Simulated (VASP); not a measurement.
Output of a VASP run:

### OSZICAR
```
       N       E                     dE             d eps       ncg     rms          rms(c)
DAV:   1     0.447592428067E+02    0.44759E+02   -0.74592E+03   848   0.110E+03
DAV:   2    -0.209269523568E+02   -0.65686E+02   -0.60243E+02  1132   0.225E+02
DAV:   3    -0.234195282408E+02   -0.24926E+01   -0.24767E+01  1104   0.388E+01
DAV:   4    -0.234891780523E+02   -0.69650E-01   -0.69625E-01  1032   0.608E+00
DAV:   5    -0.234912413388E+02   -0.20633E-02   -0.20632E-02  1124   0.813E-01    0.325E+01
DAV:   6    -0.201617670299E+02    0.33295E+01   -0.17917E+01   940   0.301E+01    0.343E+01
DAV:   7    -0.199167098086E+02    0.24506E+00   -0.12872E+00  1032   0.840E+00    0.244E+01
DAV:   8    -0.198779081345E+02    0.38802E-01   -0.28286E-01  1012   0.472E+00    0.712E+00
DAV:   9    -0.198684280917E+02    0.94800E-02   -0.34354E-02   948   0.164E+00    0.745E-01
DAV:  10    -0.198685432989E+02   -0.11521E-03   -0.88031E-04  1080   0.253E-01    0.568E-01
DAV:  11    -0.198686228472E+02   -0.79548E-04   -0.32752E-04   948   0.197E-01    0.605E-02
DAV:  12    -0.198686208329E+02    0.20143E-05   -0.11525E-05  1164   0.322E-02    0.373E-02
DAV:  13    -0.198686208163E+02    0.16583E-07   -0.98175E-07   648   0.687E-03
   1 F= -.19868621E+02 E0= -.19868620E+02  d E =-.166367E-05
```

File OUTCAR:
```
------------------------ aborting loop because EDIFF is reached ----------------------------------------
  FORCE on cell =-STRESS in cart. coord.  units (eV):
  Direction    XX          YY          ZZ          XY          YZ          ZX
  --------------------------------------------------------------------------------------
  Total       -1.5321193     -1.5321193     -1.5321193     -0.0000000      0.0000000      0.0000000
  in kB      -84.4896835    -84.4896835    -84.4896835     -0.0000000      0.0000000      0.0000000
  external PRESSURE =     -84.4896835 kB  Pullay stress =       0.0000000 kB
  volume of cell :       29.05
      direct lattice vectors                 reciprocal lattice vectors
     0.000000000  2.440000000  2.440000000    -0.204918033  0.204918033  0.204918033
     2.440000000  0.000000000  2.440000000     0.204918033 -0.204918033  0.204918033
     2.440000000  2.440000000  0.000000000     0.204918033  0.204918033 -0.204918033
 POSITION                                       TOTAL-FORCE (eV/Angst)
 -----------------------------------------------------------------------------------
      0.00000      0.00000      0.00000         0.000000     -0.000000     -0.000000
      2.44000      2.44000      2.44000        -0.000000      0.000000      0.000000
 -----------------------------------------------------------------------------------
    total drift:                                0.000000     -0.000000     -0.000000
  FREE ENERGIE OF THE ION-ELECTRON SYSTEM (eV)
  ---------------------------------------------------
  free  energy   TOTEN  =       -19.8686208163 eV

  energy  without entropy=      -19.8686191526  energy(sigma->0) =      -19.86861998
```
(Selected blocks of OUTCAR.)

File POSCAR:
```
YN
1
    0.0000000000     2.4400000000     2.4400000000
    2.4400000000     0.0000000000     2.4400000000
    2.4400000000     2.4400000000     0.0000000000
Y N
1 1
Direct
  0.0000000000   0.0000000000   0.0000000000
  0.5000000000   0.5000000000   0.5000000000
```

Question: Write an INCAR and KPOINTS that could have produced this output.

Answer: This is not unique; one that fits is the input of the run itself, LDA (Ceperley-Alder, Perdew-Zunger), plane waves, VASP's LDA PAW potentials (set 64).

### KPOINTS
```
Automatic mesh
0
Gamma
9 9 9
0 0 0
```

INCAR:
```
! general
SYSTEM   =  YN
PREC     =  Accurate
ENCUT    =  400   ! plane-wave cut-off (eV)
LREAL    =  F   ! projection in real space or not
LASPH    =  T   ! aspherical one-centre terms

! electronic loop
EDIFF    =  1E-6   ! SCF stop (eV)
NELM     =  100
ALGO     =  Normal   ! blocked Davidson
LMAXMIX  =  4   ! l cut-off of mixed one-centre charges

! smearing
ISMEAR   =  -1   ! Fermi-Dirac
SIGMA    =  0.01   ! width (eV)

! ions
ISIF     =  2   ! forces and stress, cell fixed

! output
LWAVE    =  F
LCHARG   =  F
```

POTCAR, in this order: Y_sv N (LDA.64 set). Program: vasp_std.

At this cut-off the stress carries a Pulay error, which pulls relaxed volumes low.

The structure is a typed YN crystal (Fm-3m). The cell was not relaxed at this level. The run is one of a series of settings (GGA removed, POTCAR Y_sv N (LDA.64 set) against the base run), some of them coarse on purpose.
